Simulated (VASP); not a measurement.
# La3Ru (I4/mmm) in VASP: single point with PBEsol

Aim: the single point of La3Ru with PBEsol.

Program: VASP 6.6.1. These are calculated values, not measurements. Logs are shortened: lines on timing, memory, paths and dates and some standing lists are left out, and cuts for length are marked.

## 1. The cell of the first run

Symmetry: I4/mmm, No. 139, tetragonal system. The conventional cell has a = 4.716 Å, b = 4.716 Å, c = 19.460 Å, α = 90.00°, β = 90.00°, γ = 90.00°. Within 4.3 Å of Ru (site symmetry 4mm) lie 12 La at 3.29 to 3.49 Å. La (site symmetry mmm) has 4 Ru at 3.29 Å and 8 La at 3.33 to 3.44 Å within 4.3 Å. Within 4.4 Å of La (site symmetry -4m2) lie 8 La at 3.33 to 3.34 Å and 4 Ru at 3.49 Å. La (site symmetry 4mm) has 8 La at 3.34 to 3.44 Å and 4 Ru at 3.34 Å within 4.4 Å.

## 2. Single point, PBEsol

File INCAR:

```
SYSTEM = La3Ru
PREC     = Accurate       ! precision mode
ENCUT    = 500            ! plane-wave cutoff, eV
EDIFF    = 1E-6           ! SCF threshold, eV
ISMEAR   = -1             ! smearing method
SIGMA    = 0.0213         ! smearing width, eV
LREAL    = .False.        ! projectors in reciprocal space
LASPH    = .True.         ! aspherical terms in the spheres
NELM     = 200            ! most SCF steps
ALGO     = Normal         ! electronic algorithm
ISIF     = 2              ! what is computed and relaxed
LWAVE    = .False.        ! write WAVECAR
LCHARG   = .True.         ! write CHGCAR
GGA      = PS             ! functional
LELF     = .True.         ! ELF
LVHAR    = .True.       
NBANDS   = 57             ! bands
GGA_COMPAT= .False.      
LMAXMIX  = 6              ! l up to which the mixer works
```

File KPOINTS:

```
Automatic mesh
0
Gamma
  7 7 7
  0 0 0
```

File POSCAR:

```
La3Ru
1.0
    0.0000000000      4.7162500000      0.0000000000
    4.7162500000      0.0000000000      0.0000000000
    2.3581250000      2.3581250000     -9.7297520000
Ru La
2 6
Direct
    0.1175500000      0.1175500000      0.7649000000
    0.8824500000      0.8824500000      0.2351000000
    0.5000000000      0.0000000000      0.0000000000
    0.0000000000      0.5000000000      0.0000000000
    0.7500000000      0.2500000000      0.5000000000
    0.2500000000      0.7500000000      0.5000000000
    0.6287200000      0.6287200000      0.7425600000
    0.3712800000      0.3712800000      0.2574400000
```

Potentials or basis: VASP PAW PBE potentials, release 64 (Ru_pv, La).

Run with:

```sh
$ cat potpaw_PBE.64/Ru_pv/POTCAR potpaw_PBE.64/La/POTCAR > POTCAR
$ mpirun -np 1 vasp_std > vasp.out
```

OUTCAR:

```text
SYSTEM = La3Ru
   PREC = Accurate
   ENCUT = 500
   EDIFF = 1E-6
   ISMEAR = -1
   LREAL = .False.
   LASPH = .True.
   NELM = 200
   ISIF = 2
   GGA = PS

 ion  position               nearest neighbor table
   1  0.118  0.118  0.765-   3 3.29   4 3.29   4 3.29   3 3.29   7 3.34   7 3.34   7 3.34   7 3.34
                             6 3.49   6 3.49   5 3.49   5 3.49
   2  0.882  0.882  0.235-   3 3.29   4 3.29   3 3.29   4 3.29   8 3.34   8 3.34   8 3.34   8 3.34
                             6 3.49   6 3.49   5 3.49   5 3.49
   3  0.500  0.000  0.000-   1 3.29   1 3.29   2 3.29   2 3.29   4 3.33   4 3.33   4 3.33   4 3.33
                             8 3.44   7 3.44   8 3.44   7 3.44
   4  0.000  0.500  0.000-   1 3.29   1 3.29   2 3.29   2 3.29   3 3.33   3 3.33   3 3.33   3 3.33
                             7 3.44   8 3.44   8 3.44   7 3.44
   5  0.750  0.250  0.500-   6 3.33   6 3.33   6 3.33   6 3.33   8 3.34   7 3.34   7 3.34   8 3.34
                             1 3.49   1 3.49   2 3.49   2 3.49
   6  0.250  0.750  0.500-   5 3.33   5 3.33   5 3.33   5 3.33   8 3.34   7 3.34   7 3.34   8 3.34
                             2 3.49   1 3.49   2 3.49   1 3.49
   7  0.629  0.629  0.743-   6 3.34   5 3.34   5 3.34   6 3.34   1 3.34   1 3.34   1 3.34   1 3.34
                             3 3.44   4 3.44   4 3.44   3 3.44
   8  0.371  0.371  0.257-   5 3.34   6 3.34   6 3.34   5 3.34   2 3.34   2 3.34   2 3.34   2 3.34
                             3 3.44   4 3.44   3 3.44   4 3.44

  LATTYP: Found a body centered tetragonal cell.
 ALAT       =     4.7162500000
 C/A-ratio  =     4.1260543864

  Lattice vectors:

 A1 = (  -2.3581250000,   2.3581250000,   9.7297520000)
 A2 = (   2.3581250000,  -2.3581250000,   9.7297520000)
 A3 = (   2.3581250000,   2.3581250000,  -9.7297520000)

Analysis of symmetry for initial positions (statically):
=====================================================================
 Subroutine PRICEL returns:
 Original cell was already a primitive cell.

 Routine SETGRP: Setting up the symmetry group for a
 body centered tetragonal supercell.

 Subroutine GETGRP returns: Found 16 space group operations
 (whereof 16 operations were pure point group operations)
 out of a pool of 16 trial point group operations.

The static configuration has the point symmetry D_4h.

Analysis of symmetry for dynamics (positions and initial velocities):
=====================================================================
 Subroutine PRICEL returns:
 Original cell was already a primitive cell.

 Routine SETGRP: Setting up the symmetry group for a
 body centered tetragonal supercell.

 Subroutine GETGRP returns: Found 16 space group operations
 (whereof 16 operations were pure point group operations)
 out of a pool of 16 trial point group operations.

The dynamic configuration has the point symmetry D_4h.

 Subroutine INISYM returns: Found 16 space group operations
 (whereof 16 operations are pure point group operations),
 and found     1 'primitive' translations

----------------------------------------------------------------------------------------

                                     Primitive cell

  volume of cell :     216.4190

  direct lattice vectors                    reciprocal lattice vectors
     0.000000000  4.716250000  0.000000000     0.000000000  0.212032865  0.051388771
     4.716250000  0.000000000  0.000000000     0.212032865  0.000000000  0.051388771
     2.358125000  2.358125000 -9.729752000     0.000000000  0.000000000 -0.102777543

  length of vectors
     4.716250000  4.716250000 10.285406215     0.218171359  0.218171359  0.102777543

  position of ions in fractional coordinates (direct lattice)
     0.117550000  0.117550000  0.764900000
     0.882450000  0.882450000  0.235100000
     0.500000000  0.000000000  0.000000000
     0.000000000  0.500000000  0.000000000
     0.750000000  0.250000000  0.500000000
     0.250000000  0.750000000  0.500000000
     0.628720000  0.628720000  0.742560000
     0.371280000  0.371280000  0.257440000

  ion indices of the primitive-cell ions
   primitive index   ion index
                 1           1
                 2           2
                 3           3
                 4           4
                 5           5
                 6           6
                 7           7
                 8           8

----------------------------------------------------------------------------------------

 KPOINTS: Automatic mesh

Automatic generation of k-mesh.
 Grid dimensions read from file:
 generate k-points for:    7    7    7

 Generating k-lattice:

  Cartesian coordinates                     Fractional coordinates (reciprocal lattice)
     0.000000000  0.030290409  0.007341253     0.142857143  0.000000000  0.000000000
     0.030290409  0.000000000  0.007341253     0.000000000  0.142857143  0.000000000
     0.000000000  0.000000000 -0.014682506     0.000000000  0.000000000  0.142857143

  Length of vectors
     0.031167337  0.031167337  0.014682506

  Shift w.r.t. Gamma in fractional coordinates (k-lattice)
     0.000000000  0.000000000  0.000000000

 Subroutine IBZKPT returns following result:
 ===========================================

 Found     40 irreducible k-points:

 Following reciprocal coordinates:
            Coordinates               Weight
  0.000000  0.000000  0.000000      1.000000
  0.142857  0.000000  0.000000      8.000000
  0.285714  0.000000  0.000000      8.000000
  0.428571  0.000000 -0.000000      8.000000
  0.142857  0.142857  0.000000      8.000000
  0.285714  0.142857 -0.000000     16.000000
[... 16 lines left out ...]
  0.285714  0.285714  0.142857      8.000000
  0.428571  0.285714  0.142857     16.000000
 [... further k-points ...]
   k-points           NKPTS =     40   k-points in BZ     NKDIM =     40   number of bands    NBANDS=     57
   number of dos      NEDOS =    301   number of ions     NIONS =      8
   total plane-waves  NPLWV = 103680
   dimension x,y,z NGX =    36 NGY =   36 NGZ =   80
   dimension x,y,z NGXF=    72 NGYF=   72 NGZF=  160
   ions per type =               2   6
   NGX,Y,Z   is equivalent  to a cutoff of  12.69, 12.69, 12.93 a.u.
   NGXF,Y,Z  is equivalent  to a cutoff of  25.38, 25.38, 25.86 a.u.
 SYSTEM =  La3Ru
   PREC   = accura    normal or accurate (medium, high low for compatibility)
   ISTART =      0    job   : 0-new  1-cont  2-samecut
   ICHARG =      2    charge: 1-file 2-atom 10-const
   ISPIN  =      1    spin polarized calculation?
   LNONCOLLINEAR =      F non collinear calculations
   LSORBIT =      F    spin-orbit coupling
   LASPH  =      T    aspherical Exc in radial PAW
   ENCUT  =  500.0 eV  36.75 Ry    6.06 a.u.   8.60  8.60 18.75*2*pi/ulx,y,z
   NELM   =    200;   NELMIN=  2; NELMDL= -5     # of ELM steps
   EDIFF  = 0.1E-05   stopping-criterion for ELM
   LREAL  =      F    real-space projection
   EDIFFG = 0.1E-04   stopping-criterion for IOM
   NSW    =      0    number of steps for IOM
   IBRION =     -1    ionic relax: 0-MD 1-quasi-New 2-CG
   NFREE  =      0    steps in history (QN), initial steepest desc. (CG)
   ISIF   =      2    stress and relaxation
   ISYM   =      2    0-nonsym 1-usesym 2-fastsym
   POTIM  = 0.5000    time-step for ionic-motion
   TEBEG  =    0.0;   TEEND  =   0.0 temperature during run
   PSTRESS=    0.0 pullay stress
   NELECT =      94.0000    total number of electrons
   NUPDOWN=      -1.0000    fix difference up-down
   EMIN   =  10.00;   EMAX   =-10.00  energy-range for DOS
   EFERMI =   0.00;   METHOD = LEGACY
   ISMEAR =    -1;   SIGMA  =   0.02  broadening in eV -4-tet -1-fermi 0-gaus
   EFERMI_NEDOS =   21; number of points for ismear=-14 and -15
   IALGO  =     38    algorithm
   IMIX   =      4    mixing-type and parameters
     AMIX     =   0.40;   BMIX     =  1.00
     AMIX_MAG =   1.60;   BMIX_MAG =  1.00
  volume/ion in A,a.u.               =      27.05       182.56
  Fermi-wavevector in a.u.,A,eV,Ry     =   1.239802  2.342886 20.913636  1.537109
  Thomas-Fermi vector in A             =   2.374270
   LORBIT       =      0    0 simple, 1 ext, 2 COOP (PROOUT), +10 PAW based schemes
   GGA     = PS    functional components
   LHFCALC =     F    Hartree Fock is set to
   AEXX    =    0.0000 exact exchange contribution
   IVDW    =     0    specifies the selected vdW correction
   LEPSILON=     F    determine dielectric tensor
   LRPA    =     F    only Hartree local field effects (RPA)
 non-spin polarized calculation
  energy-cutoff  :      500.00
  volume of cell :      216.42
 maximum number of plane-waves:      5523
   NGX = 17   NGY = 17   NGZ = 37

 number of electron      93.9999991 magnetization

 Free energy of the ion-electron system (eV)
  ---------------------------------------------------
  ext. energy  EPLUGINS =         0.00000000
  ---------------------------------------------------
  free energy    TOTEN  =       -50.67446604 eV

  energy without entropy =      -50.65541940  energy(sigma->0) =      -50.66494272

 E-fermi :   9.6163     XC(G=0): -10.9009

 val. band max:        9.6113758809   @ k =   0.4286   0.4286   0.1429
 cond. band min:       9.6198397118   @ k =  -0.4286   0.1429   0.0000
 fundamental gap:      0.0084638310
 Fermi energy:         9.6162921683

 k-point     1 :       0.0000    0.0000    0.0000
  band No.  band energies     occupation
      1     -32.1475      2.00000
      2     -32.1466      2.00000
      3     -32.1446      2.00000
      4     -32.1446      2.00000
      5     -32.1445      2.00000
      6     -32.1445      2.00000
[... 49 lines left out ...]
     56      11.3902      0.00000
     57      11.4476      0.00000

 k-point     2 :       0.1429    0.0000    0.0000
  band No.  band energies     occupation
      1     -32.1475      2.00000
      2     -32.1466      2.00000
      3     -32.1448      2.00000
      4     -32.1447      2.00000
      5     -32.1445      2.00000
      6     -32.1445      2.00000
[... 49 lines left out ...]
     56      11.1584      0.00000
     57      11.2679      0.00000

 k-point     3 :       0.2857    0.0000    0.0000
  band No.  band energies     occupation
      1     -32.1474      2.00000
      2     -32.1466      2.00000
      3     -32.1452      2.00000
      4     -32.1450      2.00000
      5     -32.1445      2.00000
      6     -32.1444      2.00000
[... 1194 lines left out ...]
      1     -32.1472      2.00000
      2     -32.1465      2.00000
      3     -32.1451      2.00000
      4     -32.1450      2.00000
      5     -32.1450      2.00000
      6     -32.1449      2.00000
[... 49 lines left out ...]
     56      10.9703      0.00000
     57      11.0200      0.00000

 k-point    24 :       0.4286    0.2857    0.1429
  band No.  band energies     occupation
      1     -32.1472      2.00000
      2     -32.1465      2.00000
      3     -32.1454      2.00000
      4     -32.1452      2.00000
      5     -32.1450      2.00000
      6     -32.1449      2.00000
[... 49 lines left out ...]
     56      10.9432      0.00000
     57      10.9987      0.00000

 [... further k-points ...]

------------------------ aborting loop because EDIFF is reached ----------------------------------------

  FORCE on cell =-STRESS in cart. coord.  units (eV):
  Direction    XX          YY          ZZ          XY          YZ          ZX
  --------------------------------------------------------------------------------------
  -------------------------------------------------------------------------------------
  Total       -5.7217603     -5.7217603     -1.9745772      0.0000000     -0.0000000      0.0000000
  in kB      -42.3589159    -42.3589159    -14.6180450      0.0000000     -0.0000000      0.0000000
  external PRESSURE =     -33.1119589 kB  Pullay stress =       0.0000000 kB

 VOLUME and BASIS-vectors are now :
 -----------------------------------------------------------------------------
  energy-cutoff  :      500.00
  volume of cell :      216.42
      direct lattice vectors                 reciprocal lattice vectors
     0.000000000  4.716250000  0.000000000     0.000000000  0.212032865  0.051388771
     4.716250000  0.000000000  0.000000000     0.212032865  0.000000000  0.051388771
     2.358125000  2.358125000 -9.729752000     0.000000000  0.000000000 -0.102777543

 POSITION                                       TOTAL-FORCE (eV/Angst)
 -----------------------------------------------------------------------------------
      2.35812      2.35812     -7.44229        -0.000000     -0.000000      0.099022
      4.71625      4.71625     -2.28746         0.000000      0.000000     -0.099022
      0.00000      2.35812      0.00000         0.000000     -0.000000     -0.000000
      2.35812      0.00000      0.00000         0.000000     -0.000000     -0.000000
      2.35812      4.71625     -4.86488        -0.000000     -0.000000     -0.000000
      4.71625      2.35812     -4.86488         0.000000      0.000000     -0.000000
      4.71625      4.71625     -7.22492         0.000000     -0.000000     -0.051740
      2.35812      2.35812     -2.50483         0.000000     -0.000000      0.051740
 -----------------------------------------------------------------------------------
    total drift:                                0.000000      0.000000     -0.000000

  FREE ENERGIE OF THE ION-ELECTRON SYSTEM (eV)
  ---------------------------------------------------
  free  energy   TOTEN  =       -50.6744660432 eV

  energy  without entropy=      -50.6554194031  energy(sigma->0) =      -50.66494272
```

Run time: 11 min. Hardware: 1 thread of Intel Xeon Platinum 8488C (Sapphire Rapids), shared host; peak memory 0.57 GiB.

Results:

- Free energy: -50.6745 eV
- Pressure: -3.3 GPa
- Largest force: 0.099 eV/Å
- Band gap on the k mesh: zero (bands 47 and 48 overlap by 0.42 eV)

Forces in eV/Å, atoms in the order of the input:
```
Ru   0.000  0.000  0.099
Ru   0.000  0.000 -0.099
La   0.000  0.000  0.000
La   0.000  0.000  0.000
La   0.000  0.000  0.000
La   0.000  0.000  0.000
La   0.000  0.000 -0.052
La   0.000  0.000  0.052
```

Caveat: the cell stands under tension; the PAW data sets were made with another functional, which shifts forces and pressure a little; spin-orbit coupling is left out, which moves the levels of the heavy elements.
